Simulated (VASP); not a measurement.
Calculation: LDA (Ceperley-Alder, Perdew-Zunger), VASP's LDA PAW potentials (set 64) (plane waves; VASP 6.6.1).

The input files of a VASP run:

INCAR:
```
# general
SYSTEM               =  C
PREC                 =  Accurate
ENCUT                =  620
LREAL                =  .FALSE.
LASPH                =  .TRUE.   # aspherical one-centre terms

# electronic loop
EDIFF                =  1E-6   # SCF stop (eV)
NELM                 =  100   # most electronic steps
ALGO                 =  Normal

# smearing
ISMEAR               =  0   # Gaussian
SIGMA                =  0.05   # width (eV)

# ions
IBRION               =  2
NSW                  =  30   # most ionic steps
ISIF                 =  3   # ions, shape and volume
EDIFFG               =  -0.01   # ionic stop

# output
LWAVE                =  .FALSE.
LCHARG               =  .FALSE.

# other
LATTICE_CONSTRAINTS  =  .FALSE. .FALSE. .TRUE.
```

**POSCAR**
```
C
1
    3.4647798541     0.0000000000     0.0000000000
    0.0000000000     2.5004460483     0.0000000000
    0.0000000000     0.0000000000     2.5204496167
C
4
Direct
  0.0000000000   0.0000000000   0.0000000000
  0.2500000000   0.0000000000   0.5000000000
  0.5000000000   0.5000000000   0.5000000000
  0.7500000000   0.5000000000   0.0000000000
```

KPOINTS:
```
Regular mesh
0
G
 6 9 9
0 0 0
```

POTCAR, in this order: C (LDA.64 set). Program: vasp_std.

The resulting files:

**OSZICAR**
```
       N       E                     dE             d eps       ncg     rms          rms(c)
DAV:   1     0.344791042645E+02    0.34479E+02   -0.99408E+03  2400   0.152E+03
DAV:   2    -0.397104026698E+02   -0.74190E+02   -0.68508E+02  3404   0.231E+02
DAV:   3    -0.422228928250E+02   -0.25125E+01   -0.24968E+01  3128   0.405E+01
DAV:   4    -0.422463225122E+02   -0.23430E-01   -0.23397E-01  2964   0.432E+00
DAV:   5    -0.422467688087E+02   -0.44630E-03   -0.44609E-03  3064   0.511E-01    0.841E+00
DAV:   6    -0.409325593126E+02    0.13142E+01   -0.91556E-01  2628   0.760E+00    0.488E+00
DAV:   7    -0.404759337812E+02    0.45663E+00   -0.10296E+00  2768   0.817E+00    0.108E+00
DAV:   8    -0.404754149182E+02    0.51886E-03   -0.19399E-02  2944   0.122E+00    0.451E-02
DAV:   9    -0.404754038294E+02    0.11089E-04   -0.24712E-04  2892   0.139E-01    0.242E-02
DAV:  10    -0.404754085754E+02   -0.47460E-05   -0.82201E-06  2996   0.250E-02    0.437E-03
DAV:  11    -0.404754081264E+02    0.44900E-06   -0.10976E-06  2064   0.879E-03
   1 F= -.40475408E+02 E0= -.40475408E+02  d E =-.404754E+02
       N       E                     dE             d eps       ncg     rms          rms(c)
DAV:   1    -0.404801701403E+02   -0.47616E-02   -0.51865E-01  2872   0.715E+00    0.460E-01
DAV:   2    -0.404764869260E+02    0.36832E-02   -0.14213E-02  2876   0.116E+00    0.287E-01
DAV:   3    -0.404743305390E+02    0.21564E-02   -0.43111E-03  2940   0.662E-01    0.270E-02
DAV:   4    -0.404743482916E+02   -0.17753E-04   -0.32592E-04  2852   0.163E-01    0.225E-02
DAV:   5    -0.404743435089E+02    0.47826E-05   -0.84310E-06  2948   0.281E-02    0.252E-03
DAV:   6    -0.404743435127E+02   -0.37943E-08   -0.44111E-07  1664   0.642E-03
   2 F= -.40474344E+02 E0= -.40474344E+02  d E =0.106461E-02
       N       E                     dE             d eps       ncg     rms          rms(c)
DAV:   1    -0.404801287327E+02   -0.57852E-02   -0.14787E-01  2848   0.380E+00    0.245E-01
DAV:   2    -0.404790690727E+02    0.10597E-02   -0.41013E-03  2884   0.622E-01    0.154E-01
DAV:   3    -0.404784453415E+02    0.62373E-03   -0.12477E-03  2928   0.356E-01    0.145E-02
DAV:   4    -0.404784504054E+02   -0.50639E-05   -0.94215E-05  2848   0.878E-02    0.120E-02
DAV:   5    -0.404784490117E+02    0.13937E-05   -0.22672E-06  2208   0.150E-02    0.110E-03
DAV:   6    -0.404784490253E+02   -0.13562E-07   -0.21925E-07  1536   0.469E-03
   3 F= -.40478449E+02 E0= -.40478449E+02  d E =-.304090E-02
       N       E                     dE             d eps       ncg     rms          rms(c)
DAV:   1    -0.404779866555E+02    0.46236E-03   -0.60270E-02  2604   0.237E+00    0.396E-02
DAV:   2    -0.404780225339E+02   -0.35878E-04   -0.53887E-04  2988   0.215E-01    0.257E-02
DAV:   3    -0.404780130778E+02    0.94561E-05   -0.19356E-05  2844   0.403E-02    0.350E-03
DAV:   4    -0.404780130427E+02    0.35156E-07   -0.69934E-07  1908   0.826E-03
   4 F= -.40478013E+02 E0= -.40478013E+02  d E =0.435983E-03
       N       E                     dE             d eps       ncg     rms          rms(c)
DAV:   1    -0.404785451444E+02   -0.53207E-03   -0.28782E-02  2604   0.164E+00    0.272E-02
DAV:   2    -0.404785621645E+02   -0.17020E-04   -0.25621E-04  3008   0.148E-01    0.179E-02
DAV:   3    -0.404785575658E+02    0.45988E-05   -0.92962E-06  2816   0.280E-02    0.252E-03
DAV:   4    -0.404785575401E+02    0.25629E-07   -0.34333E-07  1740   0.582E-03
   5 F= -.40478558E+02 E0= -.40478558E+02  d E =-.108515E-03
```

### OUTCAR
```
------------------------ aborting loop because EDIFF is reached ----------------------------------------
  FORCE on cell =-STRESS in cart. coord.  units (eV):
  Direction    XX          YY          ZZ          XY          YZ          ZX
  --------------------------------------------------------------------------------------
  Total        2.8873513      0.2996083     -0.0043268      0.0000000      0.0000000      0.0000000
  in kB      213.1487868     22.1175520     -0.3194131      0.0000000      0.0000000      0.0000000
  external PRESSURE =      78.3156419 kB  Pullay stress =       0.0000000 kB
  volume of cell :       21.70
      direct lattice vectors                 reciprocal lattice vectors
     3.464779854  0.000000000  0.000000000     0.288618626  0.000000000  0.000000000
     0.000000000  2.500446048  0.000000000     0.000000000  0.399928645  0.000000000
     0.000000000  0.000000000  2.505152703     0.000000000  0.000000000  0.399177263
 POSITION                                       TOTAL-FORCE (eV/Angst)
 -----------------------------------------------------------------------------------
      0.00013      0.00000      0.00000         0.000250     -0.000000      0.000000
      0.86606      0.00000      1.25258        -0.000250     -0.000000      0.000000
      1.73252      1.25022      1.25258         0.000250     -0.000000      0.000000
      2.59845      1.25022      0.00000        -0.000250      0.000000      0.000000
 -----------------------------------------------------------------------------------
    total drift:                                0.000000      0.000000     -0.000000
  FREE ENERGIE OF THE ION-ELECTRON SYSTEM (eV)
  ---------------------------------------------------
  free  energy   TOTEN  =       -40.4785575401 eV

  energy  without entropy=      -40.4785575401  energy(sigma->0) =      -40.47855754

 reached required accuracy - stopping structural energy minimisation
```
(Selected blocks of OUTCAR.)

CONTCAR:
```
C
   1.00000000000000
     3.4647798541000001    0.0000000000000000    0.0000000000000000
     0.0000000000000000    2.5004460483000002    0.0000000000000000
     0.0000000000000000    0.0000000000000000    2.5051527028398821
  C
     4
Direct
     0.0000381440359654    0.0000000000000000    0.0000000000000000
     0.2499618559640346    0.0000000000000000    0.5000000000000000
     0.5000381440359654    0.5000000000000000    0.5000000000000000
     0.7499618559640346    0.5000000000000000    0.0000000000000000
```

The compound is C in the diamond structure. This is a bulk cell without surfaces, strained as a (110) film would be: -2 % along x and 0 % along y, both held fixed, while the length along z relaxes. Symmetry was kept, so distortions that lower it aren't found.
